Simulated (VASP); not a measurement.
# Al₇O₁₂: nudged elastic band

Al₇O₁₂, defect, 19 atoms in the cell. PBE, nudged elastic band; PAW potentials Al, O (PBE set).

Path: a Al atom hops into a neighbouring Al vacancy; Moving images: 3; Length of the hop (Å): 2.698; Charge of the cell: -3.

## Input

INCAR.step1:
```
ALGO = Normal
EDIFF = 1E-6
EDIFFG = -0.02
ENCUT = 400
IBRION = 2
ISIF = 2
ISMEAR = 0
ISYM = 0
KPAR = 6
LASPH = T
LCHARG = F
LREAL = F
LWAVE = F
NELECT = 96.0
NELM = 100
NSW = 100
POTIM = 0.5
PREC = Normal
SIGMA = 0.05
```

INCAR.step3:
```
ALGO = Normal
EDIFF = 1E-6
EDIFFG = -0.05
ENCUT = 400
IBRION = 1
IMAGES = 3
ISMEAR = 0
ISYM = 0
KPAR = 2
LASPH = T
LCHARG = F
LREAL = F
LWAVE = F
NELECT = 96.0
NELM = 100
NSW = 100
POTIM = 0.3
PREC = Normal
SIGMA = 0.05
SPRING = -5
```

KPOINTS:
```
k-points
0
Gamma
  3 3 2
```

00/POSCAR:
```
Al7O12
1.0
    2.2449247420      2.8698963189      4.6578565670
    2.2449247420     -2.8698963189      4.6578565670
    8.8669543690      0.0000000000      0.0000000000
Al O
7 12
Direct
    0.7929316598      0.6278322610      0.1257105781
    0.2053233460      0.3783793859      0.8444052112
    0.6788197583      0.8849518764      0.4228427235
    0.3645485282      0.5482906316      0.3882211053
    0.8957375632      0.0328896726      0.8535564239
    0.1085846379      0.9651576060      0.1254402911
    0.6382389643      0.4403606829      0.6310527641
    0.0437736555      0.2876085292      0.1342161354
    0.6175000292      0.7411417351      0.6348008060
    0.6484989073      0.6229202937      0.3706379991
    0.1381553600      0.1017999710      0.8875209292
    0.9483683817      0.1501676158      0.6307791222
    0.4527468862      0.7111885735      0.1355131253
    0.4860076007      0.2274668838      0.3582915527
    0.9356422146      0.6944436257      0.8866680952
    0.8542897836      0.9050540838      0.1026325986
    0.3253847065      0.4691067433      0.6171393030
    0.5318116029      0.2895902775      0.8676906013
    0.0315444140      0.8047845512      0.3577216347
```

01/POSCAR:
```
Al7O12
1.0
    2.2449247420      2.8698963189      4.6578565670
    2.2449247420     -2.8698963189      4.6578565670
    8.8669543690      0.0000000000      0.0000000000
Al O
7 12
Direct
    0.7991995375      0.6235732464      0.1293141880
    0.2111146849      0.3728392309      0.8492117717
    0.5987722747      0.9375133757      0.4558718919
    0.3677400132      0.5533360398      0.3799796809
    0.9004501081      0.0302734153      0.8555152371
    0.1128323032      0.9623126083      0.1272932385
    0.6433919257      0.4360619533      0.6234578941
    0.0541839362      0.2886546838      0.1256537077
    0.5966506499      0.7350143291      0.6453602446
    0.6628828983      0.5939677569      0.3702506254
    0.1454262554      0.0967618732      0.8867943975
    0.9603533599      0.1577084583      0.6300917755
    0.4622119116      0.7088853186      0.1307305562
    0.4552236179      0.2502870144      0.3481569267
    0.9455579441      0.6961706774      0.8776262590
    0.8619957078      0.9001744180      0.1013276853
    0.3374390494      0.4411011303      0.6168634120
    0.5413047809      0.2851882932      0.8640284428
    0.0411770410      0.8133111771      0.3573130651
```

02/POSCAR:
```
Al7O12
1.0
    2.2449247420      2.8698963189      4.6578565670
    2.2449247420     -2.8698963189      4.6578565670
    8.8669543690      0.0000000000      0.0000000000
Al O
7 12
Direct
    0.8045744940      0.6194174506      0.1333295091
    0.2162579127      0.3682809670      0.8534958910
    0.5104162178      0.9938492047      0.4934126880
    0.3721496449      0.5543993712      0.3718287873
    0.9043093477      0.0278088676      0.8575565460
    0.1165230766      0.9598895559      0.1292688039
    0.6486827494      0.4332990427      0.6149966145
    0.0654383364      0.2899386288      0.1175946946
    0.5848885033      0.7280636643      0.6479074257
    0.6725178579      0.5710333890      0.3702050619
    0.1520839212      0.0921897286      0.8860376161
    0.9701078939      0.1652926893      0.6296617816
    0.4708813204      0.7061754310      0.1264954896
    0.4359438825      0.2596347783      0.3389179510
    0.9553940937      0.6977598259      0.8692306124
    0.8687485361      0.8955086497      0.1007877471
    0.3483145581      0.4166650196      0.6166203250
    0.5499511282      0.2815229941      0.8603298739
    0.0507245254      0.8224057417      0.3571635813
```

03/POSCAR:
```
Al7O12
1.0
    2.2449247420      2.8698963189      4.6578565670
    2.2449247420     -2.8698963189      4.6578565670
    8.8669543690      0.0000000000      0.0000000000
Al O
7 12
Direct
    0.8097177178      0.6148591818      0.1376136490
    0.2216328716      0.3641251775      0.8575111913
    0.4220601585      1.0501850378      0.5309534812
    0.3774404811      0.5516364532      0.3633675028
    0.9080001295      0.0253858069      0.8595321068
    0.1203823077      0.9574250160      0.1313101168
    0.6530923696      0.4343623812      0.6068457256
    0.0752744509      0.2915277777      0.1091990784
    0.5656087343      0.7374114351      0.6386684665
    0.6833933604      0.5465972853      0.3699619830
    0.1588367280      0.0875239722      0.8854976859
    0.9796553861      0.1743872744      0.6295122978
    0.4795276682      0.7025101395      0.1227969234
    0.4241817713      0.2526841000      0.3414651171
    0.9666485328      0.6990437707      0.8611715703
    0.8754062231      0.8909364928      0.1000309577
    0.3579495207      0.3937306477      0.6165747538
    0.5586205364      0.2788130990      0.8560948047
    0.0604790520      0.8299899512      0.3567335881
```

04/POSCAR:
```
Al7O12
1.0
    2.2449247420      2.8698963189      4.6578565670
    2.2449247420     -2.8698963189      4.6578565670
    8.8669543690      0.0000000000      0.0000000000
Al O
7 12
Direct
    0.8155090515      0.6093190230      0.1424202319
    0.2279007505      0.3598661717      0.8611147787
    0.3420126673      1.1027465489      0.5639826445
    0.3825934570      0.5473377142      0.3557726280
    0.9122478056      0.0225407991      0.8613850476
    0.1250948418      0.9548087666      0.1332689343
    0.6562838420      0.4394077979      0.5986043061
    0.0851901434      0.2932548313      0.1001572738
    0.5348247241      0.7602315739      0.6285338547
    0.6954476972      0.5185916783      0.3696861019
    0.1665426291      0.0826443196      0.8841927806
    0.9892880193      0.1829139187      0.6291037291
    0.4890208478      0.6981081633      0.1191347675
    0.4033324274      0.2465566741      0.3520245444
    0.9770588515      0.7000899257      0.8526091115
    0.8826771421      0.8858983807      0.0993044170
    0.3723335182      0.3647781059      0.6161873724
    0.5680855625      0.2765098360      0.8513122325
    0.0724640216      0.8375307711      0.3560462434
```

POSCAR.step1:
```
Al7O12
1.0
    2.2449247420      2.8698963189      4.6578565670
    2.2449247420     -2.8698963189      4.6578565670
    8.8669543690      0.0000000000      0.0000000000
Al O
7 12
Direct
    0.8020920000      0.6168650000      0.1251590000
    0.1979080000      0.3831350000      0.8748410000
    0.6979080000      0.8831350000      0.3748410000
    0.3668650000      0.5520920000      0.3751590000
    0.8668650000      0.0520920000      0.8751590000
    0.1331350000      0.9479080000      0.1248410000
    0.6331350000      0.4479080000      0.6248410000
    0.0714445000      0.2835085000      0.1091775000
    0.5714445000      0.7835085000      0.6091775000
    0.6676420000      0.5823580000      0.3750000000
    0.1676420000      0.0823580000      0.8750000000
    0.9664915000      0.1785555000      0.6408225000
    0.4664915000      0.6785555000      0.1408225000
    0.4285555000      0.2164915000      0.3908225000
    0.9285555000      0.7164915000      0.8908225000
    0.8323580000      0.9176420000      0.1250000000
    0.3323580000      0.4176420000      0.6250000000
    0.5335085000      0.3214445000      0.8591775000
    0.0335085000      0.8214445000      0.3591775000
```

POSCAR.step2:
```
Al7O12
1.0
    2.2449247420      2.8698963189      4.6578565670
    2.2449247420     -2.8698963189      4.6578565670
    8.8669543690      0.0000000000      0.0000000000
Al O
7 12
Direct
    0.8020920000      0.6168650000      0.1251590000
    0.1979080000      0.3831350000      0.8748410000
    0.3020920000      1.1168650000      0.6251590000
    0.3668650000      0.5520920000      0.3751590000
    0.8668650000      0.0520920000      0.8751590000
    0.1331350000      0.9479080000      0.1248410000
    0.6331350000      0.4479080000      0.6248410000
    0.0714445000      0.2835085000      0.1091775000
    0.5714445000      0.7835085000      0.6091775000
    0.6676420000      0.5823580000      0.3750000000
    0.1676420000      0.0823580000      0.8750000000
    0.9664915000      0.1785555000      0.6408225000
    0.4664915000      0.6785555000      0.1408225000
    0.4285555000      0.2164915000      0.3908225000
    0.9285555000      0.7164915000      0.8908225000
    0.8323580000      0.9176420000      0.1250000000
    0.3323580000      0.4176420000      0.6250000000
    0.5335085000      0.3214445000      0.8591775000
    0.0335085000      0.8214445000      0.3591775000
```

Commands (each step's output is kept before the next begins):
```
cat potpaw_PBE.64/Al/POTCAR potpaw_PBE.64/O/POTCAR > POTCAR
cp INCAR.step1 INCAR
cp POSCAR.step1 POSCAR
mpirun -np 6 vasp_std > vasp.out
cp POSCAR.step2 POSCAR
mpirun -np 6 vasp_std > vasp.out
# 00 and 04 hold the relaxed ends; the images between are interpolated (pair-distance (IDPP))
cp INCAR.step3 INCAR
mpirun -np 6 vasp_std > vasp.out
```

## Result

- Barrier (eV): 1.722
- Barrier of the reverse step (eV): 1.722
- Energy of the second end over the first (eV): 0.000
- Top of the path (share of its length): 0.50
- Length of the path (Å): 4.01
- Steps of the band: 82
- Ionic steps, all stages: 200
- Electronic steps, all stages: 2463

Energy along the relaxed band:

| Image | Distance along the path (Å) | Energy above the first end (eV) | Slope along the path (eV/Å) | Largest force across the path (eV/Å) |
|---|---|---|---|---|
| 0 | 0.000 | 0.000 | relaxed end |  |
| 1 | 1.002 | 0.604 | 1.061 | 0.016 |
| 2 | 2.007 | 1.722 | -0.006 | 0.037 |
| 3 | 3.012 | 0.604 | -1.060 | 0.016 |
| 4 | 4.014 | 0.000 | relaxed end |  |

The cell is Al2O3 (20 atoms) with one Al atom missing.

The two ends have the same energy within 0.01 eV.

Limits: the cell holds 19 atoms, so the vacancy or interstitial meets its own images and the barrier isn't that of a lone defect; the cell is charged against a uniform background; the barrier compares two equally charged cells.

VASP 6.6.1 took 2144 s on 6 cores (AMD EPYC 7R13 (Zen 3)), a shared host.
